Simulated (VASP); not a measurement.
## InGaO: relaxation of cell and atoms with PBE

Crystal: InGaO.

```
CELL_PARAMETERS angstrom
1.57715 0.91057 6.60833
-1.57715 0.91057 6.60833
0.00000 -1.82114 6.60833
ATOMIC_POSITIONS crystal
In 0.79275 0.79275 0.79275
Ga 0.26043 0.26043 0.26043
O 0.96701 0.96701 0.96701
```

The cell was built by a generator and needn't be a form met in nature.

```
Program                : VASP 6.6.1
Task                   : relaxation of cell and atoms
Functional             : PBE
Potentials or basis    : VASP PAW PBE potentials, release 64 (In_d, Ga_d, O)
Cutoff                 : 520 eV
k mesh                 : 12 × 12 × 12
Occupations            : gaussian, width 0.1 eV
Spin                   : no spin polarisation
Further INCAR settings : ALGO = Normal; EDIFF = 1e-07; IBRION = 2; POTIM = 0.3; EDIFFG = -0.005; NSW = 60; ISIF = 3
```

- Relaxed volume: 19.23 Å³/atom
- Relaxed cell: a = 6.940 Å, b = 6.940 Å, c = 6.940 Å, α = 26.27°, β = 26.27°, γ = 26.27°
- Space group after relaxing (to 0.05 Å): R3m (No. 160)
- Energy gained by relaxing: 0.2 meV/atom
- Ionic steps: 14
- Pressure after relaxing: 0.0 GPa
- Band gap on the k mesh: none (metal or under the smearing width)

Step by step:
| step | energy change (eV) | largest force (eV/Å) | pressure (GPa) | volume (Å³) |
| --- | --- | --- | --- | --- |
| 1 | 0.0000 | 0.0045 | 0.09 | 56.94 |
| 2 | -0.0001 | 0.0104 | 0.05 | 56.99 |
| 3 | -0.0001 | 0.0183 | -0.01 | 57.07 |
| 4 | -0.0001 | 0.0341 | -0.13 | 57.21 |
| 5 | -0.0001 | 0.0264 | -0.07 | 57.14 |
| 6 | -0.0002 | 0.0207 | -0.04 | 57.15 |
| 7 | -0.0002 | 0.0228 | 0.02 | 57.17 |
| 8 | -0.0002 | 0.0218 | 0.02 | 57.19 |
| 9 | -0.0003 | 0.0188 | 0.02 | 57.25 |
| 10 | -0.0005 | 0.0131 | 0.02 | 57.37 |
| 11 | -0.0006 | 0.0105 | 0.01 | 57.61 |
| 12 | -0.0006 | 0.0112 | 0.01 | 57.66 |
| 13 | -0.0006 | 0.0169 | 0.02 | 57.73 |
| 14 | -0.0006 | 0.0014 | 0.01 | 57.69 |

Final structure:
```
In Ga O
1.0
     1.57694    0.91045    6.69691
    -1.57694    0.91045    6.69691
     0.00000   -1.82090    6.69691
In Ga O
1 1 1
Direct
  0.79416 0.79416 0.79416
  0.26011 0.26011 0.26011
  0.96591 0.96591 0.96591
```

Levels at points of the mesh, in eV from the Fermi level:
```
           k point  band 13  band 14  band 15  band 16  band 17  band 18  band 19  band 20
(0.00, 0.00, 0.00)    -6.19    -3.43    -3.43    -1.28     0.04     6.22     9.21     9.21
(0.50, 0.00, 0.00)    -4.48    -4.37    -2.99    -2.43     1.04     1.82     4.24     6.37
(0.50, 0.50, 0.00)    -4.61    -4.37    -2.75    -2.42     0.44     2.23     4.62     6.48
(0.50, 0.50, 0.50)    -5.36    -3.43    -3.43    -2.85     1.65     4.47     9.26     9.26
```

Run time: 20 min on 4 MPI ranks on Intel(R) Xeon(R) 6975P-C (Granite Rapids) (shared host), peak memory 0.61 GiB a rank.
